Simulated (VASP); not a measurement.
Calculation: PW91 GGA, VASP's PBE PAW potentials (set 64) (plane waves; VASP).

VASP input:

File KPOINTS:
```
Automatic mesh
0
Gamma
11 11 11
0 0 0
```

POSCAR:
```
FeO
1
    4.4971815044     2.4785848059     2.4785848059
    2.4785848059     4.4971815044     2.4785848059
    2.4785848059     2.4785848059     4.4971815044
Fe O
2 2
Direct
  0.0000000000   1.0000000000   0.0000000000
  0.5000000000   0.5000000000   0.5000000000
  0.2500000000   0.2500000000   0.2500000000
  0.7500000000   0.7500000000   0.7500000000
```

INCAR:
```
ALGO=Normal
EDIFF=1E-6
EDIFFG=-0.02
ENCUT=520
GGA=91
IBRION=2
ISIF=3
ISMEAR=1
ISPIN=2
LASPH=T
LCHARG=F
LMAXMIX=4
LORBIT=10
LREAL=F
LWAVE=F
MAGMOM=4.0 -4.0 2*0.0
NELM=100
NSW=60
PREC=Accurate
SIGMA=0.1
SYSTEM=FeO
```

POTCAR, in this order: Fe O (PBE.64 set). Program: vasp_std.

Output

OSZICAR:
```
       N       E                     dE             d eps       ncg     rms          rms(c)
DAV:   1     0.257826624858E+03    0.25783E+03   -0.14099E+04 10616   0.191E+03
DAV:   2     0.740878417423E+01   -0.25042E+03   -0.24193E+03 10566   0.407E+02
DAV:   3    -0.334814601936E+02   -0.40890E+02   -0.39051E+02 15956   0.170E+02
DAV:   4    -0.353258006601E+02   -0.18443E+01   -0.17999E+01 13994   0.362E+01
DAV:   5    -0.353743431777E+02   -0.48543E-01   -0.48379E-01 15066   0.515E+00    0.221E+01
DAV:   6    -0.312543734708E+02    0.41200E+01   -0.66104E+01 16428   0.109E+02    0.249E+01
DAV:   7    -0.297875976516E+02    0.14668E+01   -0.11807E+01 16840   0.741E+01    0.123E+01
DAV:   8    -0.298740617429E+02   -0.86464E-01   -0.14275E+00 11228   0.107E+01    0.750E+00
DAV:   9    -0.298340409935E+02    0.40021E-01   -0.33410E-01 18112   0.125E+01    0.180E+00
DAV:  10    -0.298269979858E+02    0.70430E-02   -0.91316E-02 14256   0.731E+00    0.516E-01
DAV:  11    -0.298253145559E+02    0.16834E-02   -0.30246E-02 16320   0.251E+00    0.106E-01
DAV:  12    -0.298254266091E+02   -0.11205E-03   -0.15832E-03 10782   0.404E-01    0.789E-02
DAV:  13    -0.298254199583E+02    0.66508E-05   -0.33550E-04 14014   0.277E-01    0.357E-02
DAV:  14    -0.298254131448E+02    0.68135E-05   -0.21910E-05 15846   0.851E-02    0.168E-02
DAV:  15    -0.298254124691E+02    0.67566E-06   -0.60185E-06 10434   0.327E-02
   1 F= -.29825412E+02 E0= -.29824846E+02  d E =-.298254E+02  mag=    -0.0000
       N       E                     dE             d eps       ncg     rms          rms(c)
DAV:   1    -0.298307498979E+02   -0.53368E-02   -0.14595E-01 12642   0.518E+00    0.589E-01
DAV:   2    -0.298260180414E+02    0.47319E-02   -0.17411E-02 12062   0.130E+00    0.385E-01
DAV:   3    -0.298259684521E+02    0.49589E-04   -0.85667E-04 14404   0.553E-01    0.148E-01
DAV:   4    -0.298258815927E+02    0.86859E-04   -0.94395E-05 16554   0.107E-01    0.821E-02
DAV:   5    -0.298258492746E+02    0.32318E-04   -0.45748E-05 12774   0.112E-01    0.283E-02
DAV:   6    -0.298258485464E+02    0.72822E-06   -0.49615E-06  9236   0.620E-02
   2 F= -.29825849E+02 E0= -.29825286E+02  d E =-.436077E-03  mag=     0.0000
```

**OUTCAR**
```
------------------------ aborting loop because EDIFF is reached ----------------------------------------
  FORCE on cell =-STRESS in cart. coord.  units (eV):
  Direction    XX          YY          ZZ          XY          YZ          ZX
  --------------------------------------------------------------------------------------
  Total       -0.0582350     -0.0582350     -0.0582350     -0.0531486     -0.0531486     -0.0531486
  in kB       -2.4096302     -2.4096302     -2.4096302     -2.1991668     -2.1991668     -2.1991668
  external PRESSURE =      -2.4096302 kB  Pullay stress =       0.0000000 kB
  volume of cell :       38.72
      direct lattice vectors                 reciprocal lattice vectors
     4.502010280  2.478832025  2.478832025     0.364751842 -0.129519979 -0.129519979
     2.478832025  4.502010280  2.478832025    -0.129519979  0.364751842 -0.129519979
     2.478832025  2.478832025  4.502010280    -0.129519979 -0.129519979  0.364751842
 POSITION                                       TOTAL-FORCE (eV/Angst)
 -----------------------------------------------------------------------------------
      4.50201      2.47883      2.47883         0.000000      0.000000      0.000000
      4.72984      4.72984      4.72984        -0.000000      0.000000     -0.000000
      2.36492      2.36492      2.36492        -0.000000     -0.000000     -0.000000
      7.09476      7.09476      7.09476        -0.000000     -0.000000     -0.000000
 -----------------------------------------------------------------------------------
    total drift:                               -0.000000     -0.000000     -0.000000
  FREE ENERGIE OF THE ION-ELECTRON SYSTEM (eV)
  ---------------------------------------------------
  free  energy   TOTEN  =       -29.8258485464 eV

  energy  without entropy=      -29.8241597117  energy(sigma->0) =      -29.82528560

 total charge

# of ion       s       p       d       tot
------------------------------------------
    1        0.296   0.371   6.151   6.818
    2        0.296   0.371   6.151   6.818
    3        1.562   3.423   0.000   4.984
    4        1.562   3.423   0.000   4.984
--------------------------------------------------
tot          3.715   7.587  12.302  23.604

 magnetization (x)

# of ion       s       p       d       tot
------------------------------------------
    1       -0.001  -0.007   3.364   3.356
    2        0.001   0.007  -3.364  -3.356
    3        0.000   0.000   0.000   0.000
    4        0.000   0.000   0.000   0.000
--------------------------------------------------
tot          0.000   0.000   0.000   0.000

 reached required accuracy - stopping structural energy minimisation
```
(Selected blocks of OUTCAR.)

### CONTCAR
```
FeO
   1.00000000000000
     4.5020102799809019    2.4788320250569869    2.4788320250569869
     2.4788320250569869    4.5020102799809019    2.4788320250569869
     2.4788320250569869    2.4788320250569869    4.5020102799809019
  Fe              O
     2     2
Direct
     1.0000000000000000    0.0000000000000000    0.0000000000000000
     0.5000000000000000    0.5000000000000000    0.5000000000000000
     0.2500000000000000    0.2500000000000000    0.2500000000000000
     0.7500000000000000    0.7500000000000000    0.7500000000000000
```

**OUTCAR**
```
 val. band max:        6.1492348564   @ k =  -0.2727   0.4545   0.1818

 cond. band min:       6.1537985648   @ k =   0.3636   0.3636   0.2727


 Fermi energy:         6.1511064900

 spin component 1

 k-point     1 :       0.0000    0.0000    0.0000
  band No.  band energies     occupation
      1     -14.2849      1.00000
      2     -13.3566      1.00000
      3      -2.5298      1.00000
      4       0.9195      1.00000
      5       0.9195      1.00000
      6       1.9895      1.00000
      7       2.8035      1.00000
      8       3.1705      1.00000
      9       3.1705      1.00000
     10       3.1714      1.00000
     11       3.1714      1.00000
     12       4.2456      1.00000
     13       4.2457      1.00000
     14       5.6831      1.00000
     15       6.2350      0.00074
     16       6.2350      0.00070
     17       7.3576     -0.00000
     18       7.9790     -0.00000

 k-point     2 :       0.0909    0.0000    0.0000
  band No.  band energies     occupation
      1     -14.1946      1.00000
      2     -13.3249      1.00000
      3      -2.3683      1.00000
      4       0.7799      1.00000
      5       0.9447      1.00000
      6       1.7265      1.00000
      7       2.3732      1.00000
      8       2.7421      1.00000
      9       2.8883      1.00000
     10       3.3143      1.00000
     11       3.4722      1.00000
     12       4.3397      1.00000
     13       4.4877      1.00000
     14       5.7472      1.00000
     15       6.2077      0.09584
     16       6.3084     -0.02430
     17       7.7029     -0.00000
     18       7.9627     -0.00000

 k-point     3 :       0.1818    0.0000    0.0000
  band No.  band energies     occupation
      1     -13.9453      1.00000
      2     -13.2337      1.00000
      3      -1.9285      1.00000
      4       0.3953      1.00000
      5       0.8682      1.00000
      6       0.9954      1.00000
      7       1.5640      1.00000
...
```

The compound is FeO in the rock salt, AFM-II order structure. This run relaxes it. Symmetry was kept, so distortions that lower it aren't found. The start is the result of an earlier pass.
